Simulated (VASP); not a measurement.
VASP runs on NiSb (NiAs type) share one base input (PBE GGA, plane waves, VASP's PBE PAW potentials (set 64)) and change the settings named in each case.

**POSCAR**
```
NiSb
1.0
  2.0091170000  -3.3216480000   0.0000000000
  2.0091170000   3.3216480000   0.0000000000
  0.0000000000   0.0000000000   5.1233900000
Ni Sb
2 2
Cartesian
  0.0000000000   0.0000000000   2.5616950000
  0.0000000000   0.0000000000   0.0000000000
  2.0091170000   1.1072182144   1.2808475000
  2.0615107531  -1.1072182144   3.8425425000
```

### INCAR
```
SIGMA  =  0.1   ! width (eV)
SYSTEM  =  NiSb
ISMEAR  =  1
LCHARG  =  .False.
PREC  =  Accurate
LASPH  =  .True.   ! aspherical one-centre terms
ENCUT  =  400   ! plane-wave cut-off (eV)
EDIFF  =  1E-6   ! SCF stop (eV)
ALGO  =  Normal   ! blocked Davidson
NELM  =  100   ! most electronic steps
LMAXMIX  =  4   ! l cut-off of mixed one-centre charges
LREAL  =  .False.   ! projection in real space or not
ISIF  =  2
LWAVE  =  .False.
GGA  =  PE   ! PBE
```

KPOINTS:
```
K-points
0
G
  8 8 6
0 0 0
```

POTCAR, in this order: Ni Sb (PBE.64 set). Program: vasp_std.

```tsv
change	E(σ→0) (eV/atom)	largest force (eV/Å)	−TS (eV)
base run	-5.0609	0.458	-0.0007
ISMEAR = 0, NELECT = 29.5, SIGMA = 0.05	-6.3014	0.469	-0.0022
ISMEAR = 0, NELECT = 29.9, SIGMA = 0.05	-5.3127	0.465	-0.0028
ISMEAR = 0, NELECT = 29.98, SIGMA = 0.05	-5.1113	0.461	-0.0032
ISMEAR = 0, NELECT = 30.02, SIGMA = 0.05	-5.0104	0.457	-0.0029
ISMEAR = 0, NELECT = 30.1, SIGMA = 0.05	-4.8077	0.454	-0.0024
ISMEAR = 0, NELECT = 30.5, SIGMA = 0.05	-3.7793	0.460	-0.0031
```
 The neutral cell has 30 electrons. Charged cells carry a uniform compensating background, and their energies hang on the zero of the potential, here its cell average. The rise of the energy with NELECT mostly reflects the Fermi level against that zero, so it doesn't show that the crystal gains stability by losing electrons. Unless said otherwise, spin-orbit coupling is left out, though it shifts the bands of the heavy elements here.

Left out are runs that ran out of time, are held back, or changed the cell or the kind of run, fixed moments of cells without a moment, rows past the twelfth, gaps on odd meshes, pressures of charged cells and columns that move by less than the noise.

The compound is NiSb in the NiAs type structure. The cell was not relaxed at this level, it is distorted from the ideal structure. The run is not spin-polarised, so no magnetic state was tried.
